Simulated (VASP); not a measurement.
# CrSn2 (Pnnm) in VASP: further runs

The runs below take CrSn2 through single point, with PBEsol.

All numbers are computed with VASP 6.6.1; they aren't measurements. Logs are shortened: lines on timing, memory, paths and dates and some standing lists are left out, and cuts for length are marked.

## (1) The cell of the first run

It takes space group Pnnm (No. 58, orthorhombic). Conventional cell: a = 5.788 Å, b = 6.601 Å, c = 3.142 Å, α = 90.00°, β = 90.00°, γ = 90.00°. Cr (site symmetry 2/m) has 6 Sn at 2.60 to 2.61 Å and 2 Cr at 3.14 Å within 3.4 Å. Sn (site symmetry m) has 3 Cr at 2.60 to 2.61 Å and 3 Sn at 2.72 to 3.14 Å within 3.4 Å.

## (2) Single point, PBEsol

Input file INCAR:

```
PREC = Accurate
ENCUT = 500
EDIFF = 1E-6
ISMEAR = -1
SIGMA = 0.1
LREAL = F
LASPH = T
NELM = 120
ALGO = Normal
ISIF = 2
LWAVE = F
LCHARG = F
GGA = PS
NBANDS = 49
GGA_COMPAT = F
```

Input file KPOINTS:

```
regular mesh
0
Gamma
  3 3 6
```

Input file POSCAR:

```
CrSn2
1.0
    5.7883950000      0.0000000000      0.0000000000
    0.0000000000      6.6011230000      0.0000000000
    0.0000000000      0.0000000000      3.1417230000
Cr Sn
2 4
Direct
    0.0000000000      0.0000000000      0.0000000000
    0.5000000000      0.5000000000      0.5000000000
    0.1764000000      0.3638000000      0.0000000000
    0.8236000000      0.6362000000      0.0000000000
    0.6764000000      0.1362000000      0.5000000000
    0.3236000000      0.8638000000      0.5000000000
```

Potentials or basis: VASP PAW PBE potentials, release 64 (Cr_pv, Sn_d).

Launch:

```sh
$ cat potpaw_PBE.64/Cr_pv/POTCAR potpaw_PBE.64/Sn_d/POTCAR > POTCAR
$ mpirun -np 1 vasp_std > vasp.out
```

OUTCAR:

```text
PREC = Accurate
   ENCUT = 500
   EDIFF = 1E-6
   ISMEAR = -1
   LREAL = F
   LASPH = T
   NELM = 120
   ISIF = 2
   GGA = PS

 ion  position               nearest neighbor table
   1  0.000  0.000  0.000-   5 2.60   6 2.60   5 2.60   6 2.60   3 2.61   4 2.61
   2  0.500  0.500  0.500-   3 2.60   4 2.60   3 2.60   4 2.60   5 2.61   6 2.61
   3  0.176  0.364  0.000-   2 2.60   2 2.60   1 2.61   4 2.72   5 3.62   5 3.62   5 3.62   5 3.62
                             6 3.75   6 3.75   6 3.75   6 3.75
   4  0.824  0.636  0.000-   2 2.60   2 2.60   1 2.61   3 2.72   6 3.62   6 3.62   6 3.62   6 3.62
                             5 3.75   5 3.75   5 3.75   5 3.75
   5  0.676  0.136  0.500-   1 2.60   1 2.60   2 2.61   6 2.72   3 3.62   3 3.62   3 3.62   3 3.62
                             4 3.75   4 3.75   4 3.75   4 3.75
   6  0.324  0.864  0.500-   1 2.60   1 2.60   2 2.61   5 2.72   4 3.62   4 3.62   4 3.62   4 3.62
                             3 3.75   3 3.75   3 3.75   3 3.75

  LATTYP: Found a simple orthorhombic cell.
 ALAT       =     3.1417230000
 B/A-ratio  =     1.8424269103
 C/A-ratio  =     2.1011155344

  Lattice vectors:

 A1 = (   0.0000000000,   0.0000000000,   3.1417230000)
 A2 = (   5.7883950000,   0.0000000000,   0.0000000000)
 A3 = (   0.0000000000,   6.6011230000,   0.0000000000)

Analysis of symmetry for initial positions (statically):
=====================================================================
 Subroutine PRICEL returns:
 Original cell was already a primitive cell.

 Routine SETGRP: Setting up the symmetry group for a
 simple orthorhombic supercell.

 Subroutine GETGRP returns: Found  8 space group operations
 (whereof  4 operations were pure point group operations)
 out of a pool of  8 trial point group operations.

The static configuration has the point symmetry C_2h.
 The point group associated with its full space group is D_2h.

Analysis of symmetry for dynamics (positions and initial velocities):
=====================================================================
 Subroutine PRICEL returns:
 Original cell was already a primitive cell.

 Routine SETGRP: Setting up the symmetry group for a
 simple orthorhombic supercell.

 Subroutine GETGRP returns: Found  8 space group operations
 (whereof  4 operations were pure point group operations)
 out of a pool of  8 trial point group operations.

The dynamic configuration has the point symmetry C_2h.
 The point group associated with its full space group is D_2h.

 Subroutine INISYM returns: Found  8 space group operations
 (whereof  4 operations are pure point group operations),
[... 98 lines left out ...]
   NSW    =      0    number of steps for IOM
   IBRION =     -1    ionic relax: 0-MD 1-quasi-New 2-CG
   NFREE  =      0    steps in history (QN), initial steepest desc. (CG)
   ISIF   =      2    stress and relaxation
   ISYM   =      2    0-nonsym 1-usesym 2-fastsym
   POTIM  = 0.5000    time-step for ionic-motion
   TEBEG  =    0.0;   TEEND  =   0.0 temperature during run
   PSTRESS=    0.0 pullay stress
   NELECT =      80.0000    total number of electrons
   NUPDOWN=      -1.0000    fix difference up-down
   EMIN   =  10.00;   EMAX   =-10.00  energy-range for DOS
   EFERMI =   0.00;   METHOD = LEGACY
   ISMEAR =    -1;   SIGMA  =   0.10  broadening in eV -4-tet -1-fermi 0-gaus
   EFERMI_NEDOS =   21; number of points for ismear=-14 and -15
   IALGO  =     38    algorithm
   IMIX   =      4    mixing-type and parameters
     AMIX     =   0.40;   BMIX     =  1.00
     AMIX_MAG =   1.60;   BMIX_MAG =  1.00
  volume/ion in A,a.u.               =      20.01       135.02
  Fermi-wavevector in a.u.,A,eV,Ry     =   1.429959  2.702230 27.820952  2.044782
  Thomas-Fermi vector in A             =   2.549856
   LORBIT       =      0    0 simple, 1 ext, 2 COOP (PROOUT), +10 PAW based schemes
   GGA     = PS    functional components
   LHFCALC =     F    Hartree Fock is set to
   AEXX    =    0.0000 exact exchange contribution
   IVDW    =     0    specifies the selected vdW correction
   LEPSILON=     F    determine dielectric tensor
   LRPA    =     F    only Hartree local field effects (RPA)
 non-spin polarized calculation
  energy-cutoff  :      500.00
  volume of cell :      120.04
 maximum number of plane-waves:      3064
 NGX is ok and might be reduce to    42
   NGX = 21   NGY = 25   NGZ = 11

 number of electron      79.9999960 magnetization

 Free energy of the ion-electron system (eV)
  ---------------------------------------------------
  ext. energy  EPLUGINS =         0.00000000
  ---------------------------------------------------
  free energy    TOTEN  =       -33.53025587 eV

  energy without entropy =      -33.16703597  energy(sigma->0) =      -33.34864592

 E-fermi :   9.0439     XC(G=0): -11.5530

 val. band max:        9.0405222470   @ k =   0.3333   0.3333   0.1667
 cond. band min:       9.0524655252   @ k =   0.3333   0.3333   0.0000
 fundamental gap:      0.0119432782
 Fermi energy:         9.0439202334

 k-point     1 :       0.0000    0.0000    0.0000
  band No.  band energies     occupation
      1     -33.3892      2.00000
      2     -33.3889      2.00000
      3     -33.3175      2.00000
      4     -33.3172      2.00000
      5     -33.2231      2.00000
      6     -33.2229      2.00000
[... 821 lines left out ...]
     48      12.4799      0.00000
     49      13.4832      0.00000

------------------------ aborting loop because EDIFF is reached ----------------------------------------

  FORCE on cell =-STRESS in cart. coord.  units (eV):
  Direction    XX          YY          ZZ          XY          YZ          ZX
  --------------------------------------------------------------------------------------
  -------------------------------------------------------------------------------------
  Total       10.7214257      7.8385098     -1.8948896      0.0000000      0.0000000      0.0000000
  in kB      143.0932824    104.6165062    -25.2901045      0.0000000      0.0000000      0.0000000
  external PRESSURE =      74.1398947 kB  Pullay stress =       0.0000000 kB

 VOLUME and BASIS-vectors are now :
 -----------------------------------------------------------------------------
  energy-cutoff  :      500.00
  volume of cell :      120.04
      direct lattice vectors                 reciprocal lattice vectors
     5.788395000  0.000000000  0.000000000     0.172759461  0.000000000  0.000000000
     0.000000000  6.601123000  0.000000000     0.000000000  0.151489375  0.000000000
     0.000000000  0.000000000  3.141723000     0.000000000  0.000000000  0.318296680

 POSITION                                       TOTAL-FORCE (eV/Angst)
 -----------------------------------------------------------------------------------
      0.00000      0.00000      0.00000         0.000000     -0.000000      0.000000
      2.89420      3.30056      1.57086         0.000000     -0.000000      0.000000
      1.02107      2.40149      0.00000         0.945582     -0.873155      0.000000
      4.76732      4.19963      0.00000        -0.945582      0.873155      0.000000
      3.91527      0.89907      1.57086         0.945582      0.873155      0.000000
      1.87312      5.70205      1.57086        -0.945582     -0.873155      0.000000
 -----------------------------------------------------------------------------------
    total drift:                                0.000000     -0.000000     -0.000000

  FREE ENERGIE OF THE ION-ELECTRON SYSTEM (eV)
  ---------------------------------------------------
  free  energy   TOTEN  =       -33.5302558722 eV

  energy  without entropy=      -33.1670359666  energy(sigma->0) =      -33.34864592
```

OSZICAR:

```text
N       E                     dE             d eps       ncg     rms          rms(c)
DAV:   1     0.985937637104E+03    0.98594E+03   -0.39000E+04  1624   0.257E+03
DAV:   2     0.109565015677E+03   -0.87637E+03   -0.85613E+03  1568   0.715E+02
DAV:   3    -0.274364780772E+02   -0.13700E+03   -0.13114E+03  1656   0.237E+02
DAV:   4    -0.369586861624E+02   -0.95222E+01   -0.91369E+01  1894   0.646E+01
DAV:   5    -0.372713914371E+02   -0.31271E+00   -0.31209E+00  2056   0.121E+01    0.192E+01
DAV:   6    -0.516000793430E+02   -0.14329E+02   -0.89680E+01  1692   0.465E+01    0.432E+01
DAV:   7    -0.336143056069E+02    0.17986E+02   -0.59093E+01  1683   0.450E+01    0.671E+00
DAV:   8    -0.336402117135E+02   -0.25906E-01   -0.33136E+00  1676   0.736E+00    0.321E+00
DAV:   9    -0.335395247480E+02    0.10069E+00   -0.26109E-01  1958   0.290E+00    0.137E+00
DAV:  10    -0.335325414855E+02    0.69833E-02   -0.33205E-02  1834   0.113E+00    0.613E-01
DAV:  11    -0.335304147870E+02    0.21267E-02   -0.13275E-02  1801   0.835E-01    0.234E-01
DAV:  12    -0.335302831703E+02    0.13162E-03   -0.12321E-03  2094   0.242E-01    0.118E-01
DAV:  13    -0.335302545408E+02    0.28630E-04   -0.15442E-04  1753   0.826E-02    0.243E-02
DAV:  14    -0.335302564011E+02   -0.18603E-05   -0.21412E-05  2151   0.354E-02    0.167E-02
DAV:  15    -0.335302558722E+02    0.52894E-06   -0.82918E-07  1038   0.655E-03
   1 F= -.33530256E+02 E0= -.33348646E+02  d E =-.363220E+00
```

It took 79 s on 1 thread of Intel Xeon 8481C, shared host; peak memory 0.24 GiB.

Results:

```yaml
Free_energy: -33.5303 eV
Pressure: 7.4 GPa
Largest_force: 1.287 eV/Å
Band_gap_on_the_k_mesh: zero (bands 40 and 41 overlap by 0.36 eV)
```

Forces in eV/Å, atoms in the order of the input:
```
Cr   0.000  0.000  0.000
Cr   0.000  0.000  0.000
Sn   0.946 -0.873  0.000
Sn  -0.946  0.873  0.000
Sn   0.946  0.873  0.000
Sn  -0.946 -0.873  0.000
```

Caveat: the k points lie up to 0.36 Å⁻¹ apart; the PAW data sets were made with another functional, which shifts forces and pressure a little; spin-orbit coupling is left out, which moves the levels of the heavy elements; the run has no spin polarisation. Spin polarisation is off, so any magnetic state and its effect on volume and gap are missing.

## (3) Single point, PBEsol

Edit INCAR of step 2 so:

```diff
@@ -3,4 +3,4 @@
 EDIFF = 1E-6
-ISMEAR = -1
-SIGMA = 0.1
+ISMEAR = 1
+SIGMA = 0.05
 LREAL = F
```

Input file KPOINTS:

```
Automatic mesh
0
Gamma
  3 3 6
```

POSCAR is that of step 2.

Potentials or basis: VASP PAW PBE potentials, release 64 (Cr_pv, Sn_d).

Launch:

```sh
$ cat potpaw_PBE.64/Cr_pv/POTCAR potpaw_PBE.64/Sn_d/POTCAR > POTCAR
$ mpirun -np 1 vasp_std > vasp.out
```

It took 70 s on 1 thread of Intel Xeon 8481C, shared host; peak memory 0.24 GiB.

It converged, with:

```yaml
Free_energy: -33.3104 eV
Pressure: 7.0 GPa
Largest_force: 1.311 eV/Å
Band_gap_on_the_k_mesh: zero (bands 40 and 41 overlap by 0.33 eV)
```

Forces on the atoms (eV/Å):
```
Cr   0.000  0.000  0.000
Cr   0.000  0.000  0.000
Sn   0.939 -0.915  0.000
Sn  -0.939  0.915  0.000
Sn   0.939  0.915  0.000
Sn  -0.939 -0.915  0.000
```

Stress tensor (GPa, compression positive):
```
14.55  0.00  0.00
 0.00 10.40  0.00
 0.00  0.00 -3.87
```

Levels at points of the mesh, in eV from the Fermi level:
```tsv
k point	band 36	band 37	band 38	band 39	band 40	band 41	band 42	band 43
(0.00, 0.00, 0.00)	-1.35	-0.58	-0.17	0.04	0.08	0.29	0.51	0.52
(0.00, 0.00, 0.50)	-1.15	-1.05	-1.05	-0.62	-0.62	0.05	0.05	0.55
```

Caveat: the k points lie up to 0.36 Å⁻¹ apart; the PAW data sets were made with another functional, which shifts forces and pressure a little; spin-orbit coupling is left out, which moves the levels of the heavy elements; the run has no spin polarisation.
